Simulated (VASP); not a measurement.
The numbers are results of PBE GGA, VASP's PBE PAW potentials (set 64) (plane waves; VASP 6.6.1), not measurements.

The input files of a VASP run:

**POSCAR**
```
Ni3Al
1.0
  3.5640942688   0.0000000000   0.0178204713
  0.0000000000   3.5640942688   0.0000000000
  0.0178204713   0.0000000000   3.5640942688
Al Ni
1 3
Cartesian
  0.0000000000   0.0000000000   0.0000000000
  0.0089102357   1.7820471344   1.7820471344
  1.7909573700   0.0000000000   1.7909573700
  1.7820471344   1.7820471344   0.0089102357
```

INCAR:
```
! general
SYSTEM =Ni3Al
PREC   =Accurate
ENCUT  =480
LREAL  =.FALSE.
LASPH  =.TRUE.

! electronic loop
EDIFF  =1E-7
NELM   =100
ALGO   =Normal
LMAXMIX=4

! smearing
ISMEAR =1
SIGMA  =0.1

! functional
GGA    =PE

! spin
ISPIN  =2
MAGMOM =-0.0 3*0.3

! ions
IBRION =2
NSW    =30
ISIF   =2
EDIFFG =-0.01

! output
LWAVE  =.FALSE.
LCHARG =.FALSE.
LORBIT =10
```

KPOINTS:
```
Automatic mesh
0
Gamma
8 8 8
0 0 0
```

POTCAR, in this order: Al Ni (PBE.64 set). Program: vasp_std.

The run wrote:

**OUTCAR**
```
 ion  position               nearest neighbor table
   1  0.000  0.000  0.000-   3 2.51   3 2.51   2 2.52   2 2.52   2 2.52   4 2.52   2 2.52   4 2.52
                             4 2.52   4 2.52   3 2.53   3 2.53
   2  0.000  0.500  0.500-   4 2.51   4 2.51   1 2.52   1 2.52   1 2.52   3 2.52   1 2.52   3 2.52
                             3 2.52   3 2.52   4 2.53   4 2.53
   3  0.500  0.000  0.500-   1 2.51   1 2.51   2 2.52   4 2.52   2 2.52   4 2.52   4 2.52   4 2.52
                             2 2.52   2 2.52   1 2.53   1 2.53
   4  0.500  0.500  0.000-   2 2.51   2 2.51   1 2.52   3 2.52   1 2.52   3 2.52   3 2.52   1 2.52
                             3 2.52   1 2.52   2 2.53   2 2.53
  LATTYP: Found a base centered orthorhombic cell.
 ALAT       =     5.0151885003
 B/A-ratio  =     1.0100502512
 C/A-ratio  =     0.7106600816
 Subroutine PRICEL returns:
 Original cell was already a primitive cell.
 Subroutine GETGRP returns: Found  8 space group operations
The static configuration has the point symmetry D_2h.
The dynamic configuration has the point symmetry D_2h.
The overall configuration has the point symmetry D_2h.
 Subroutine INISYM returns: Found  8 space group operations
 Subroutine IBZKPT returns following result:
 Found    105 irreducible k-points:

 Following reciprocal coordinates:
            Coordinates               Weight
  0.000000  0.000000  0.000000      1.000000
  0.125000  0.000000 -0.000000      4.000000
  0.250000  0.000000 -0.000000      4.000000
  0.375000  0.000000 -0.000000      4.000000
  0.500000  0.000000 -0.000000      2.000000
  0.000000  0.125000  0.000000      2.000000
  0.125000  0.125000 -0.000000      8.000000
  0.250000  0.125000 -0.000000      8.000000
  0.375000  0.125000 -0.000000      8.000000
  0.500000  0.125000 -0.000000      4.000000
  0.000000  0.250000  0.000000      2.000000
  0.125000  0.250000 -0.000000      8.000000
  0.250000  0.250000 -0.000000      8.000000
  0.375000  0.250000 -0.000000      8.000000
  0.500000  0.250000 -0.000000      4.000000
...
```

### OSZICAR
```
       N       E                     dE             d eps       ncg     rms          rms(c)
DAV:   1     0.184509366217E+03    0.18451E+03   -0.13929E+04  8448   0.197E+03
DAV:   2    -0.160101391341E+02   -0.20052E+03   -0.19369E+03  8408   0.359E+02
DAV:   3    -0.258451527297E+02   -0.98350E+01   -0.90643E+01  9148   0.106E+02
DAV:   4    -0.260865596551E+02   -0.24141E+00   -0.23891E+00  9628   0.153E+01
DAV:   5    -0.260938713963E+02   -0.73117E-02   -0.73078E-02 10060   0.247E+00    0.195E+01
DAV:   6    -0.271903454831E+02   -0.10965E+01   -0.76542E+01  9312   0.142E+02    0.213E+01
DAV:   7    -0.219156632369E+02    0.52747E+01   -0.22140E+01  9256   0.761E+01    0.240E+00
DAV:   8    -0.219062491322E+02    0.94141E-02   -0.48027E-01  8960   0.595E+00    0.157E+00
DAV:   9    -0.218907185258E+02    0.15531E-01   -0.56061E-02 11228   0.395E+00    0.773E-01
DAV:  10    -0.218911861493E+02   -0.46762E-03   -0.10711E-02 11336   0.341E+00    0.576E-01
DAV:  11    -0.218917767986E+02   -0.59065E-03   -0.53324E-03 11196   0.195E+00    0.175E-01
DAV:  12    -0.218916852034E+02    0.91595E-04   -0.15962E-03  9888   0.607E-01    0.927E-02
DAV:  13    -0.218917380221E+02   -0.52819E-04   -0.21093E-04  9808   0.264E-01    0.344E-02
DAV:  14    -0.218917370219E+02    0.10002E-05   -0.15427E-05 10316   0.597E-02    0.130E-02
DAV:  15    -0.218917377099E+02   -0.68792E-06   -0.13166E-06  9808   0.149E-02    0.710E-03
DAV:  16    -0.218917376393E+02    0.70516E-07   -0.32234E-07  8336   0.668E-03
   1 F= -.21891738E+02 E0= -.21891287E+02  d E =-.218917E+02  mag=     0.7547
```

File OUTCAR:
```
------------------------ aborting loop because EDIFF is reached ----------------------------------------
  FORCE on cell =-STRESS in cart. coord.  units (eV):
  Direction    XX          YY          ZZ          XY          YZ          ZX
  --------------------------------------------------------------------------------------
  Total        0.1407594      0.1322129      0.1407594      0.0000000      0.0000000     -0.3649733
  in kB        4.9813984      4.6789443      4.9813984      0.0000000      0.0000000    -12.9162079
  external PRESSURE =       4.8805804 kB  Pullay stress =       0.0000000 kB
  volume of cell :       45.27
      direct lattice vectors                 reciprocal lattice vectors
     3.564094269  0.000000000  0.017820471     0.280583207  0.000000000 -0.001402916
     0.000000000  3.564094269  0.000000000     0.000000000  0.280576193  0.000000000
     0.017820471  0.000000000  3.564094269    -0.001402916  0.000000000  0.280583207
 POSITION                                       TOTAL-FORCE (eV/Angst)
 -----------------------------------------------------------------------------------
      0.00000      0.00000      0.00000        -0.000000      0.000000      0.000000
      0.00891      1.78205      1.78205         0.000000      0.000000      0.000000
      1.79096      0.00000      1.79096        -0.000000      0.000000      0.000000
      1.78205      1.78205      0.00891        -0.000000      0.000000      0.000000
 -----------------------------------------------------------------------------------
    total drift:                                0.000000      0.000000      0.000000
  FREE ENERGIE OF THE ION-ELECTRON SYSTEM (eV)
  ---------------------------------------------------
  free  energy   TOTEN  =       -21.8917376393 eV

  energy  without entropy=      -21.8903856589  energy(sigma->0) =      -21.89128698

 total charge

# of ion       s       p       d       tot
------------------------------------------
    1        0.409   0.391   0.000   0.799
    2        0.492   0.514   8.378   9.384
    3        0.492   0.514   8.378   9.384
    4        0.492   0.514   8.378   9.384
--------------------------------------------------
tot          1.884   1.932  25.135  28.951

 magnetization (x)

# of ion       s       p       d       tot
------------------------------------------
    1       -0.000  -0.008   0.000  -0.009
    2       -0.003  -0.010   0.282   0.269
    3       -0.003  -0.010   0.282   0.269
    4       -0.003  -0.010   0.282   0.269
--------------------------------------------------
tot         -0.010  -0.038   0.847   0.799

 reached required accuracy - stopping structural energy minimisation
```
(Selected blocks of OUTCAR.)

The compound is Ni3Al in the L1_2 structure. This cell was strained or had an atom moved on purpose.
